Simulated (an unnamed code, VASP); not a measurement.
# Cross-check of ZrS2 between VASP and the unnamed code

Wanted: the spread between two codes on one cell, functional and k mesh. Of the first pair: The structure shown is the start of the unnamed-code relaxation below; VASP solves that cell, so the two are compared at the walk's first step.

Calculated with the unnamed code; plane waves, with VASP 6.6.1 beside it; r2SCAN with D3(BJ).

### 1. The starting structure

Symmetry: P-3m1, No. 164, trigonal system. The conventional cell has a = 3.830 Å, b = 3.830 Å, c = 5.830 Å, α = 90.00°, β = 90.00°, γ = 120.00°. S has 3 Zr at 2.64 Å nearest. Nearest to Zr lie 6 S at 2.64 Å. Farther neighbours and most contacts between anions are not listed.

### 2. The unnamed code: relaxation, r2SCAN with D3(BJ)

The unnamed code runs on its default PAW (the set named soft_2) files.

The two programs are compared at the cell with which this relaxation starts, whose forces are those of its first step.

input.yaml

```yaml
crystal:
  lattice:
    - [3.83, 0.0, 0.0]
    - [-1.915, 3.3168772965, 0.0]
    - [0.0, 0.0, 5.83]
  atoms:
    - { symbol: S, position: [0.3333333333, 0.6666666667, 0.0] }
    - { symbol: Zr, position: [0.0, 0.0, 0.2487135506] }
    - { symbol: S, position: [0.6666666667, 0.3333333333, 0.4974271012] }
kpoints:
  mp_grid: { grid: [8, 8, 4] }
scf:
  occupations: { method: fixed }
  max_iter: 120
hamiltonian:
  xc: r2scan
  dispersion: d3bj
output: {}
relax:
  f_tol: 0.01
  max_steps: 40
  cell: { fix: [a, b, angles] }
```

The run is started by

```bash
dft run input.yaml --threads 4 --pin off --max-ram 10240MiB --backend cpu --events-out ev --progress --plain --runs-dir out
```

Numbers of over 12 decimals in the logs are rounded to 6 here.

Log:

```text
Warning: the engine holds no damping parameters fitted to this dispersion correction and functional, so the run takes those fitted to r2scan beside the three-body term, which d3bj leaves out (hamiltonian.dispersion, under Limitations)
Engine: dft, x86_64-unknown-linux-gnu
Pseudopotentials: kind: paw
Pseudopotential: S, paw, valence charge 6, recommended cutoff 500 eV (meta_gga), S.paw
Pseudopotential: Zr, paw, valence charge 12, recommended cutoff 500 eV (meta_gga), Zr.paw
Functional definition: r2SCAN
  parameter k0 = 0.174
  parameter k1 = 0.065
  parameter a1 = 4.9479
  exchange = r2scan_x(k0 = k0, k1 = k1, a1 = a1)
  correlation = r2scan_c
Crystal: 3 atoms, lattice volume = 74.062 Å³
Basis set: ecut = 500 eV, 1863 PW (Γ), exchange–correlation on 120×120×180 points (64 copies of the dense FFT grid, shifted against one another)
Bands: 16, of which v1, the nominal top of the filled ones, is band 12 counted from 1 (11 counted from 0)
Symmetry: 12 space group operations
Space group: P-3m1 (ITA 164), of the structure as read, at distance tolerance 4.2e-5 Å
k-points: 35 of 256
Non-local potential: S, projectors of the file, l = 0: 2, l = 1: 2, l = 2: 2
Non-local potential: Zr, projectors of the file, l = 0: 3, l = 1: 2, l = 2: 2, l = 3: 2
PAW form: soft (Blöchl's): semilocal exchange-correlation on the pseudo side does not see the compensation charge
PAW frozen core: S, regenerated for the run's functional (the file was generated under x = pbe(κ = 0.804, μ = 0.219515), c = pbe(β = 0.066725))
PAW frozen core: Zr, regenerated for the run's functional (the file was generated under x = pbe(κ = 0.804, μ = 0.219515), c = pbe(β = 0.066725))
PAW one-centre angular grid: S, 302 points (default); XC on 160 Gauss nodes
PAW one-centre angular grid: Zr, 590 points (default); XC on 160 Gauss nodes
Initial density: superposition of atomic densities (neutral atoms: chi_scale 0, normalization atom), corrected by the library's trained network
Initial wavefunctions: pseudopotential atomic-orbital guess
Functional: x = r2scan, c = r2scan; τ floored in thin density (d = 2e-4 eV/Å³)
SCF iter   1: F=—  HF=-6012.327203 eV  |F-HF|=—  |Δ(HF+E_count)|=         —  Δρ=7.53e-3  dr2=8.66e-2  dr2_τ=2.94e-2  ethr=1.77e-3  ⟨swp⟩=4.8  Hψ=2757  notcnv=0  defer=40
preconditioner: auto → Resta (q_TF=auto, 2.261 Å⁻¹)  ε∞=5.7  [insulator: Δε(μ)=1.307 eV  Ē_g=7.981 eV  n_scr=22 (ndim 8)  ℏωp=17.3 eV  f_vac=0.017  ε∞_Penn≈5.7]
SCF iter   2: F=—  HF=-6012.335452 eV  |F-HF|=—  |Δ(HF+E_count)|=   8.25e-3  Δρ=3.41e-3  dr2=8.15e-3  dr2_τ=1.66e-3  ethr=3.61e-4  ⟨swp⟩=2.7  Hψ=1210  notcnv=0  defer=69
SCF iter   3: F=—  HF=-6012.335507 eV  |F-HF|=—  |Δ(HF+E_count)|=   5.46e-5  Δρ=1.28e-3  dr2=9.85e-4  dr2_τ=5.10e-5  ethr=3.39e-5  ⟨swp⟩=2.2  Hψ=899  notcnv=0  defer=70
SCF iter   4: F=—  HF=-6012.335634 eV  |F-HF|=—  |Δ(HF+E_count)|=   1.28e-4  Δρ=1.71e-4  dr2=2.67e-5  dr2_τ=2.67e-6  ethr=4.10e-6  ⟨swp⟩=2.7  Hψ=926  notcnv=0  defer=70
SCF iter   5: F=—  HF=-6012.335648 eV  |F-HF|=—  |Δ(HF+E_count)|=   1.33e-5  Δρ=4.23e-5  dr2=2.08e-6  dr2_τ=9.72e-8  ethr=1.11e-7  ⟨swp⟩=2.3  Hψ=897  notcnv=0
SCF iter   6: F=—  HF=-6012.335648 eV  |F-HF|=—  |Δ(HF+E_count)|=   8.34e-7  Δρ=9.81e-6  dr2=1.26e-7  dr2_τ=7.35e-9  ethr=8.67e-9  ⟨swp⟩=2.0  Hψ=800  notcnv=0  defer=1
SCF iter   7: F=-6012.335648 eV  HF=-6012.335648 eV  |F-HF|=1.16e-9  |Δ(HF+E_count)|=   7.30e-9  Δρ=1.59e-6  dr2=1.99e-9  dr2_τ=1.79e-10  ethr=4.17e-10  ⟨swp⟩=4.0  Hψ=1868  notcnv=0
SCF 1 converged in 7 iterations: F = -6012.335648 eV  dr2 = 1.99e-9
  greatest PAW one-centre occupation: 0.988 electrons in one spin orbital (limit 2), on the Zr atom at site 1 (counted from 0), in its partial waves of l = 0
relax step   1: F+E_penalty+E_count = -6012.33564841 eV  Δ(F+E_penalty+E_count) = +0.000e0 eV  max|allowed force component| = 8.434e-1 eV/Å  Δτ_max = 0.0000 Å  P = -7.860 GPa  Ω = 74.062 Å³  fix = [a, b, alpha, beta, gamma]  reactions: a -9.215, b -9.215 GPa  (7 SCF iters, dr2 threshold 1.00e-7 eV, accepted)
[...]
relax step   2: F+E_penalty+E_count = -6012.24341666 eV  Δ(F+E_penalty+E_count) = +9.223e-2 eV  max|allowed force component| = 1.343e0 eV/Å  Δτ_max = 0.1911 Å  P = +2.030 GPa  Ω = 73.087 Å³  energy of the carried Pulay correction = +2.151e-4 eV  fix = [a, b, alpha, beta, gamma]  (6 SCF iters, dr2 threshold 3.00e-7 eV, rejected (line search))
[...]
relax step   3: F+E_penalty+E_count = -6012.40811091 eV  Δ(F+E_penalty+E_count) = -7.246e-2 eV  max|allowed force component| = 8.265e-3 eV/Å  Δτ_max = 0.0556 Å  P = -4.145 GPa  Ω = 72.500 Å³  energy of the carried Pulay correction = +3.459e-4 eV  fix = [a, b, alpha, beta, gamma]  reactions: a -6.236, b -6.236 GPa  (10 SCF iters, accepted)
[...]
relax step   4: F+E_penalty+E_count = -6012.40812694 eV  Δ(F+E_penalty+E_count) = -1.603e-5 eV  max|allowed force component| = 3.332e-4 eV/Å  Δτ_max = 0.0031 Å  P = -4.136 GPa  Ω = 72.644 Å³  energy of the carried Pulay correction = +3.137e-4 eV  fix = [a, b, alpha, beta, gamma]  reactions: a -6.211, b -6.211 GPa  (7 SCF iters, accepted)
[...]
relax step   5: F+E_penalty+E_count = -6012.40783410 eV  Δ(F+E_penalty+E_count) = +2.928e-4 eV  max|allowed force component| = 3.306e-4 eV/Å  Δτ_max = 0.0000 Å  P = -4.138 GPa  Ω = 72.644 Å³  fix = [a, b, alpha, beta, gamma]  reactions: a -6.212, b -6.212 GPa  stress off target by 9.23e-3 GPa on what of the cell is left free  SCF on the basis re-selected at this cell (its energy is not comparable with the rows above)  (5 SCF iters)
basis re-selected at this cell: Δ(F+E_penalty+E_count) = +2.928e-4 eV, ΔP = -0.002 GPa vs the last step (what re-selecting the basis moved, of the pressure what is left beyond the Pulay correction that the steps carried, after the strain that the cell walked since its last selection, with what the two solves' SCF thresholds leave and, on support functions, any second-order correction that the steps lacked; it is no m [...]
SCF converged after 5 iterations
Free energy (F): -6012.407834 eV
Harris-Foulkes:  -6012.407834 eV  (|F-HF|=4.55e-12)
Internal energy: -6012.407834 eV  (E = F + TS)
E sigma→0 (E₀):  -6012.407834 eV
Fermi energy:    6.338720 eV
--- Per-component energies (eV) ---
  E_band       = -200.159070
  E_kinetic    = 542.506928
  E_local      = -1314.998425  (includes V_loc(G=0)·N_el)
  E_nonlocal   = 133.296630
  E_hartree    = 453.583643
  E_xc         = -339.273263
  E_vxc        = -399.758667  (∫ρ·V_xc dr)
  E_paw        = -4188.818760  (= ΣΔE_a)
  E_vpaw       = -89.538972  (= ΣTr[D̂ρ^β])
  E_aug_tail   = 0.000011  (compensation charges beyond the density's cutoff)
  E_vtau       = 21.166188  (kinetic-family band-sum trace: ∫τ·v_τ [+ j·A + Jᵃ·Aᵃ] dr)
  E_ewald      = -1297.854611
  E_disp       = -0.465713  (pairwise vdW)
  E_core_change = -0.384275  (= ΣΔE_core)
  E_smearing   = -0.000000  (= −TS)
  E_closure    = -0.000000  (closes the sum)
  Σ components = -6012.407834   (vs F -6012.407834, Δ=0.00e0)
--- Forces (eV/Å), atoms counted from 1 ---
  atom   1  S     -0.00000000     0.00000000     0.00033062
  atom   2  Zr    -0.00000000    -0.00000000     0.00000000
  atom   3  S      0.00000000    -0.00000000    -0.00033062
  max |Σ_I F_I| component: 9.25e-18 eV/Å
--- Stress (GPa, compression-positive) ---
       -6.211505       0.000000       0.000000
        0.000000      -6.211505       0.000000
        0.000000       0.000000       0.009233
  P = ⅓ Tr σ = -4.1379 GPa (-41.379 kbar)
--- Relaxed structure (4 steps of the walk, 3 accepted, 1 SCFs on fresh bases) ---
  F+E_penalty+E_count = -6012.40783410 eV   max|allowed force component| = 3.306e-4 eV/Å   (the final SCF, on the basis selected at the relaxed cell)
  cell:  # Å, volume = 72.6442 Å³
    - [3.830000, 0, 0]
    - [-1.915000, 3.316877, 0]
    - [0, 0, 5.718373]
  atoms:
    - { symbol: S, position: [0.333333, 0.666667, 0.010078] }
    - { symbol: Zr, position: [0, 0, 0.248714] }
    - { symbol: S, position: [0.666667, 0.333333, 0.487349] }
```

The job ended after 18 s (4 threads of AMD EPYC 7R43 (Zen 3), shared host; peak memory 0.64 GiB).

### 3. VASP: single point, r2SCAN with D3(BJ), start cell, pair 1

The same cell, functional and mesh now go to VASP, with its own data sets.

Lines of VASP's logs that name or quote its potential files are left out.

INCAR

```
SYSTEM = ZrS2
PREC = Accurate
ENCUT = 440
EDIFF = 1E-06
NELM = 120
ISMEAR = 0
SIGMA = 0.01
LREAL = .FALSE.
ALGO = Normal
METAGGA = R2SCAN
IVDW = 12
VDW_S6 = 1
VDW_S8 = 0.78981345
VDW_A1 = 0.49484001
VDW_A2 = 5.73083694
LASPH = .TRUE.
NBANDS = 18
LORBIT = 11
LWAVE = .FALSE.
LCHARG = .FALSE.
ISIF = 2
GGA_COMPAT = .FALSE.
EFERMI = MIDGAP
LMIXTAU = .TRUE.
```

POSCAR

```
ZrS2
1.0
    3.8300000000      0.0000000000      0.0000000000
   -1.9150000000      3.3168770000      0.0000000000
    0.0000000000      0.0000000000      5.8300000000
S Zr
2 1
Direct
    0.3333334338      0.6666668677      0.0000000000
    0.6666667169      0.3333334338      0.4974271012
    0.0000000000      0.0000000000      0.2487135506
```

KPOINTS

```
Automatic mesh
0
Gamma
8 8 4
0 0 0
```

Potentials, in the order of the species: S and Zr_sv (PBE family, release 64).

The run is started by

```bash
mpirun -np 1 vasp_std
```

Log:

```text
[banner, memory and clock lines left out]
running    1 mpi-ranks, on    1 nodes
 distrk:  each k-point on    1 cores,    1 groups
 distr:  one band on    1 cores,    1 groups

 POSCAR found type information on POSCAR S Zr
 POSCAR found :  2 types and       3 ions
|                                                                             |
|               ----> ADVICE to this user running VASP <----                  |
|                                                                             |
|     You enforced a specific xc type in the INCAR file but a different       |
|     [... a line on the potential file left out ...]
|     I HOPE YOU KNOW WHAT YOU ARE DOING!                                     |
|                                                                             |

 LDA part: xc-table for (None), standard interpolation
 POSCAR, INCAR and KPOINTS ok, starting setup
 FFT: planning ... GRIDC
 FFT: planning ... GRID_SOFT
 FFT: planning ... GRID
 WAVECAR not read
 entering main loop
       N       E                     dE             d eps       ncg     rms          rms(c)
DAV:   1     0.122876314932E+03    0.12288E+03   -0.11195E+04  1260   0.109E+03
DAV:   2    -0.420432329857E+02   -0.16492E+03   -0.16183E+03  1612   0.282E+02
DAV:   3    -0.540602494289E+02   -0.12017E+02   -0.11958E+02  2184   0.621E+01
DAV:   4    -0.544659209271E+02   -0.40567E+00   -0.40425E+00  1872   0.110E+01
DAV:   5    -0.544864720035E+02   -0.20551E-01   -0.20542E-01  1952   0.178E+00    0.145E+01
DAV:   6    -0.463363329935E+02    0.81501E+01   -0.90579E+00  1674   0.205E+01    0.755E+00
DAV:   7    -0.432111950149E+02    0.31251E+01   -0.16938E+00  1550   0.890E+00    0.316E+00
DAV:   8    -0.434817366935E+02   -0.27054E+00   -0.18104E+00  1520   0.879E+00    0.270E+00
DAV:   9    -0.442904802597E+02   -0.80874E+00   -0.23928E-01  1384   0.403E+00    0.138E+00
DAV:  10    -0.439785090878E+02    0.31197E+00   -0.46561E-01  1314   0.536E+00    0.406E-01
DAV:  11    -0.439888863914E+02   -0.10377E-01   -0.14807E-02  1692   0.103E+00    0.316E-01
DAV:  12    -0.439810845626E+02    0.78018E-02   -0.46672E-03  1578   0.515E-01    0.236E-01
DAV:  13    -0.439930072156E+02   -0.11923E-01   -0.96525E-03  1320   0.855E-01    0.812E-02
DAV:  14    -0.439940354111E+02   -0.10282E-02   -0.16212E-03  1334   0.396E-01    0.696E-02
DAV:  15    -0.439942250396E+02   -0.18963E-03   -0.34282E-04  1358   0.184E-01    0.332E-02
DAV:  16    -0.439944067070E+02   -0.18167E-03   -0.43162E-04  1364   0.166E-01    0.438E-02
DAV:  17    -0.439945635096E+02   -0.15680E-03   -0.50222E-05  1402   0.645E-02    0.177E-02
DAV:  18    -0.439944983047E+02    0.65205E-04   -0.15179E-05  1530   0.268E-02    0.525E-03
DAV:  19    -0.439944974004E+02    0.90432E-06   -0.13948E-06  1056   0.123E-02
   1 F= -.44451265E+02 E0= -.44451265E+02  d E =0.000000E+00
```

(Part 1 of 2 ends here.)

[Lines on the potential files, build, host, timing and source positions are cut from VASP's logs without a mark.]

[Logs are printed without paths, hosts, clocks, repeated set-up lines and the standing remarks that a program may print on its own settings, such as how far it seeks lower states.]

[Hosts, paths, dates, database ids (printed as entryN), source tags and the programs' standing remarks are cut or masked in the printed files.]

[VASP runs that did not converge can be left out without a line of their own.]
